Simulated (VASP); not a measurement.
A 63-atom supercell of PbTe (rock salt) holds Pb vacancy in charge state -2. It is relaxed twice, with the total moment held at 0 and at 2 μB. These are PBE GGA, VASP's PBE PAW potentials (set 64) (plane waves; VASP 6.6.1) values and carry that method's errors. Numerical set-up: PREC = Normal, LREAL = Auto, ISYM = 0, NELECT = 318.0, EDIFF = 1E-5, 400 eV cut-off, 1×1×1 Γ-centred mesh, Gaussian smearing of 0.050 eV, potentials Te Pb.

The cell is charged, with a uniform compensating background. The supercell is sampled at Γ alone, which is coarse: total energies, pressure and levels can be off, energies of defects by several tenths of an eV.

Problem. Which spin state lies lower, and by how much?

Solution. The state with 0 μB lies lower, by 0.72 eV. The 2 μB state lifts an electron across the gap. Spin–orbit coupling is left out here; it narrows PbTe's gap strongly, so the splitting would be much smaller with it.

The cell is a supercell with a defect, built from PbTe (rock salt).
